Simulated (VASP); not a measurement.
# Pt₈C: nudged elastic band

Pt₈C, defect, 9 atoms in the cell. PBE, nudged elastic band; PAW potentials Pt, C (PBE set).

Path: an interstitial C atom hops to the next site of its kind; Moving images: 3.

## Input

INCAR.step1:
```
PREC = Normal
ENCUT = 600
EDIFF = 1E-6
ISMEAR = 1
SIGMA = 0.1
LREAL = F
LASPH = T
NELM = 100
ALGO = Normal
LWAVE = F
LCHARG = F
IBRION = 2
NSW = 100
ISIF = 2
EDIFFG = -0.02
POTIM = 0.5
KPAR = 6
```

INCAR.step3:
```
PREC = Normal
ENCUT = 600
EDIFF = 1E-6
ISMEAR = 1
SIGMA = 0.1
LREAL = F
LASPH = T
NELM = 100
ALGO = Normal
LWAVE = F
LCHARG = F
IBRION = 1
POTIM = 0.3
NSW = 200
EDIFFG = -0.05
SPRING = -5
IMAGES = 3
KPAR = 2
```

KPOINTS:
```
Automatic mesh
0
Gamma
  5 5 5
  0 0 0
```

00/POSCAR:
```
Pt8C
1.0
    0.0000000000      3.9218000000      3.9218000000
    3.9218000000      0.0000000000      3.9218000000
    3.9218000000      3.9218000000      0.0000000000
Pt C
8 1
Direct
    0.0000000000      0.0000000000      0.0000000000
    0.9929854513      0.9929854513      0.5070145487
    0.9929854513      0.5070145487      0.9929854513
    0.9929854513      0.5070145487      0.5070145487
    0.5070145487      0.9929854513      0.9929854513
    0.5070145487      0.9929854513      0.5070145487
    0.5070145487      0.5070145487      0.9929854513
    0.5000000000      0.5000000000      0.5000000000
    0.2500000000      0.2500000000      0.2500000000
```

01/POSCAR:
```
Pt8C
1.0
    0.0000000000      3.9218000000      3.9218000000
    3.9218000000      0.0000000000      3.9218000000
    3.9218000000      3.9218000000      0.0000000000
Pt C
8 1
Direct
    0.0195666148     -0.0030179273     -0.0030072253
    1.0004086861      0.9587946503      0.5412055334
    1.0004088785      0.5412053493      0.9587944670
    1.0099632550      0.5095752877      0.5095645769
    0.5291031199      0.9904242583      0.9904358769
    0.5164307447      0.9959658624      0.5040342729
    0.5164308735      0.5040341375      0.9959657273
    0.5135414621      0.5030183811      0.5030067718
    0.1441463654      0.2500000007      0.2499999993
```

02/POSCAR:
```
Pt8C
1.0
    0.0000000000      3.9218000000      3.9218000000
    3.9218000000      0.0000000000      3.9218000000
    3.9218000000      3.9218000000      0.0000000000
Pt C
8 1
Direct
    0.0310118139     -0.0057421092     -0.0057527449
    1.0262760896      0.9402097441      0.5597902563
    1.0262763106      0.5597902549      0.9402097445
    1.0237105120      0.5057696999      0.5057803346
    0.5352605476      0.9942196333      0.9942303323
    0.5302462556      0.9942989135      0.5057010869
    0.5302461149      0.5057010843      0.9942989154
    0.5195169610      0.5057527783      0.5057420760
    0.0274553947      0.2499999997      0.2500000001
```

03/POSCAR:
```
Pt8C
1.0
    0.0000000000      3.9218000000      3.9218000000
    3.9218000000      0.0000000000      3.9218000000
    3.9218000000      3.9218000000      0.0000000000
Pt C
8 1
Direct
    0.0455073829     -0.0095611671     -0.0095727906
    1.0548792442      0.9587618196      0.5412381884
    1.0548794309      0.5412382021      0.9587618017
    1.0359054061      0.5030089892      0.5030204899
    0.5419348342      0.9969794537      0.9969910620
    0.5395737211      0.9959641819      0.5040358149
    0.5395735805      0.5040358189      0.9959641740
    0.5263733733      0.5095727834      0.5095611659
   -0.0886269732      0.2499999788      0.2500000332
```

04/POSCAR:
```
Pt8C
1.0
    0.0000000000      3.9218000000      3.9218000000
    3.9218000000      0.0000000000      3.9218000000
    3.9218000000      3.9218000000      0.0000000000
Pt C
8 1
Direct
    0.0625700885     -0.0070145329     -0.0070145329
    1.0625700885      0.9929854671      0.5070145329
    1.0625700885      0.5070145329      0.9929854671
    1.0555555556      0.5000000000      0.5000000000
    0.5555555556      1.0000000000      1.0000000000
    0.5485410226      0.9929854671      0.5070145329
    0.5485410226      0.5070145329      0.9929854671
    0.5485410226      0.5070145329      0.5070145329
   -0.1944444444      0.2500000000      0.2500000000
```

POSCAR.step1:
```
Pt8C
1.0
    0.0000000000      3.9218000000      3.9218000000
    3.9218000000      0.0000000000      3.9218000000
    3.9218000000      3.9218000000      0.0000000000
Pt C
8 1
Direct
    0.0000000000      0.0000000000      0.0000000000
    0.0000000000      0.0000000000      0.5000000000
    0.0000000000      0.5000000000      0.0000000000
    0.0000000000      0.5000000000      0.5000000000
    0.5000000000      0.0000000000      0.0000000000
    0.5000000000      0.0000000000      0.5000000000
    0.5000000000      0.5000000000      0.0000000000
    0.5000000000      0.5000000000      0.5000000000
    0.2500000000      0.2500000000      0.2500000000
```

POSCAR.step2:
```
Pt8C
1.0
    0.0000000000      3.9218000000      3.9218000000
    3.9218000000      0.0000000000      3.9218000000
    3.9218000000      3.9218000000      0.0000000000
Pt C
8 1
Direct
    0.0000000000      0.0000000000      0.0000000000
    0.0000000000      0.0000000000      0.5000000000
    0.0000000000      0.5000000000      0.0000000000
    0.0000000000      0.5000000000      0.5000000000
    0.5000000000      0.0000000000      0.0000000000
    0.5000000000      0.0000000000      0.5000000000
    0.5000000000      0.5000000000      0.0000000000
    0.5000000000      0.5000000000      0.5000000000
   -0.2500000000      0.2500000000      0.2500000000
```

Commands (each step's output is kept before the next begins):
```
cat potpaw_PBE.64/Pt/POTCAR potpaw_PBE.64/C/POTCAR > POTCAR
cp INCAR.step1 INCAR
cp POSCAR.step1 POSCAR
mpirun -np 6 vasp_std > vasp.out
cp POSCAR.step2 POSCAR
mpirun -np 6 vasp_std > vasp.out
# 00 and 04 hold the relaxed ends, the second shifted as a whole so that the mean position stays; the images between are interpolated (pair-distance (IDPP))
cp INCAR.step3 INCAR
mpirun -np 6 vasp_std > vasp.out
```

## Result

- Barrier (eV): 4.630
- Barrier of the reverse step (eV): 4.630
- Energy of the second end over the first (eV): 0.000
- Top of the path (share of its length): 0.50
- Length of the path (Å): 3.05
- Steps of the band: 13
- Ionic steps, all stages: 19
- Electronic steps, all stages: 397

Energy along the relaxed band:

| Image | Distance along the path (Å) | Energy above the first end (eV) | Slope along the path (eV/Å) | Largest force across the path (eV/Å) |
|---|---|---|---|---|
| 0 | 0.000 | 0.000 | relaxed end |  |
| 1 | 0.761 | 1.760 | 3.913 | 0.047 |
| 2 | 1.522 | 4.630 | 0.029 | 0.012 |
| 3 | 2.283 | 1.769 | -3.937 | 0.037 |
| 4 | 3.046 | -0.000 | relaxed end |  |

The two ends have the same energy within 0.01 eV.

Limits: the cell holds 9 atoms, so the vacancy or interstitial meets its own images and the barrier isn't that of a lone defect; the middle image stays on the straight, symmetric line between the sites; a way around it wasn't tried.

VASP 6.6.1 took 548 s on 6 cores (Intel Xeon 6975P-C (Granite Rapids)), a shared host.
